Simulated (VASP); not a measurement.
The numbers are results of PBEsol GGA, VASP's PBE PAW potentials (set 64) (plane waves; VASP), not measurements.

The input files of a VASP run:

File KPOINTS:
```
Automatic mesh
0
Gamma
10 10 10
0 0 0
```

File POSCAR:
```
TmTe
1
    0.0000000000     2.9963264619     2.9963264619
    2.9963264619     0.0000000000     2.9963264619
    2.9963264619     2.9963264619    -0.0000000000
Tm Te
1 1
Direct
  0.5000000000   0.5000000000   0.5000000000
  0.0000000000   0.0000000000   0.0000000000
```

INCAR:
```
! general
SYSTEM  = TmTe
PREC    = Accurate
ENCUT   = 400
LREAL   = F   ! projection in real space or not
LASPH   = T   ! aspherical one-centre terms

! electronic loop
EDIFF   = 1E-6
NELM    = 100   ! most electronic steps
ALGO    = Normal   ! blocked Davidson
LMAXMIX = 6

! smearing
ISMEAR  = 1   ! Methfessel-Paxton
SIGMA   = 0.1   ! width (eV)

! functional
GGA     = PS   ! PBEsol

! ions
IBRION  = 2
NSW     = 60
ISIF    = 3
EDIFFG  = -0.01   ! ionic stop

! output
LWAVE   = F
LCHARG  = F
```

POTCAR, in this order: Tm_3 Te (PBE.64 set). Program: vasp_std.

Output of the run:

File OUTCAR:
```
 ion  position               nearest neighbor table
   1  0.500  0.500  0.500-   2 3.00   2 3.00   2 3.00   2 3.00   2 3.00   2 3.00
   2  0.000  0.000  0.000-   1 3.00   1 3.00   1 3.00   1 3.00   1 3.00   1 3.00
  LATTYP: Found a face centered cubic cell.
 ALAT       =     5.9926529238
 Subroutine PRICEL returns:
 Original cell was already a primitive cell.
 Subroutine GETGRP returns: Found 48 space group operations
The static configuration has the point symmetry O_h .
The dynamic configuration has the point symmetry O_h .
 Subroutine INISYM returns: Found 48 space group operations
 Subroutine IBZKPT returns following result:
 Found     47 irreducible k-points:

 Following reciprocal coordinates:
            Coordinates               Weight
  0.000000  0.000000  0.000000      1.000000
  0.100000  0.000000  0.000000      8.000000
  0.200000  0.000000  0.000000      8.000000
  0.300000  0.000000  0.000000      8.000000
  0.400000  0.000000  0.000000      8.000000
  0.500000  0.000000  0.000000      4.000000
  0.100000  0.100000  0.000000      6.000000
  0.200000  0.100000  0.000000     24.000000
  0.300000  0.100000  0.000000     24.000000
...
```

File OSZICAR:
```
       N       E                     dE             d eps       ncg     rms          rms(c)
DAV:   1     0.428244795535E+02    0.42824E+02   -0.53595E+03  1034   0.935E+02
DAV:   2    -0.681830546153E+01   -0.49643E+02   -0.46477E+02  1315   0.257E+02
DAV:   3    -0.107288165596E+02   -0.39105E+01   -0.35604E+01  1604   0.430E+01
DAV:   4    -0.108803134108E+02   -0.15150E+00   -0.14679E+00  1558   0.671E+00
DAV:   5    -0.108850779022E+02   -0.47645E-02   -0.47291E-02  1508   0.107E+00    0.187E+01
DAV:   6    -0.108643872195E+02    0.20691E-01   -0.91911E-02  1685   0.267E+00    0.115E+01
DAV:   7    -0.108791261694E+02   -0.14739E-01   -0.62657E-02  1670   0.257E+00    0.374E-01
DAV:   8    -0.108763138272E+02    0.28123E-02   -0.14743E-02  1665   0.987E-01    0.801E-02
DAV:   9    -0.108763208169E+02   -0.69897E-05   -0.36326E-04  1268   0.159E-01    0.529E-02
DAV:  10    -0.108763193038E+02    0.15131E-05   -0.27534E-05  1619   0.472E-02    0.229E-02
DAV:  11    -0.108763187096E+02    0.59427E-06   -0.47102E-06  1574   0.174E-02
   1 F= -.10876319E+02 E0= -.10876345E+02  d E =-.108763E+02
```

**OUTCAR**
```
------------------------ aborting loop because EDIFF is reached ----------------------------------------
  FORCE on cell =-STRESS in cart. coord.  units (eV):
  Direction    XX          YY          ZZ          XY          YZ          ZX
  --------------------------------------------------------------------------------------
  Total       -0.0096730     -0.0096730     -0.0096730      0.0000000      0.0000000      0.0000000
  in kB       -0.2880539     -0.2880539     -0.2880539      0.0000000      0.0000000      0.0000000
  external PRESSURE =      -0.2880539 kB  Pullay stress =       0.0000000 kB
  volume of cell :       53.80
      direct lattice vectors                 reciprocal lattice vectors
     0.000000000  2.996326462  2.996326462    -0.166871002  0.166871002  0.166871002
     2.996326462  0.000000000  2.996326462     0.166871002 -0.166871002  0.166871002
     2.996326462  2.996326462  0.000000000     0.166871002  0.166871002 -0.166871002
  FREE ENERGIE OF THE ION-ELECTRON SYSTEM (eV)
  ---------------------------------------------------
  free  energy   TOTEN  =       -10.8763187096 eV

  energy  without entropy=      -10.8763987314  energy(sigma->0) =      -10.87634538

 reached required accuracy - stopping structural energy minimisation
```
(Selected blocks of OUTCAR.)

The 4f electrons are frozen in the core of the lanthanide potential, so 4f levels, which can set the real gap, and their magnetism are missing.

The structure comes from a computed database's TmTe entry (Fm-3m); how it stands against other phases isn't given here. It was relaxed first. The start is the result of an earlier pass. The electron count is odd and the run is not spin-polarised, which forces a metal.
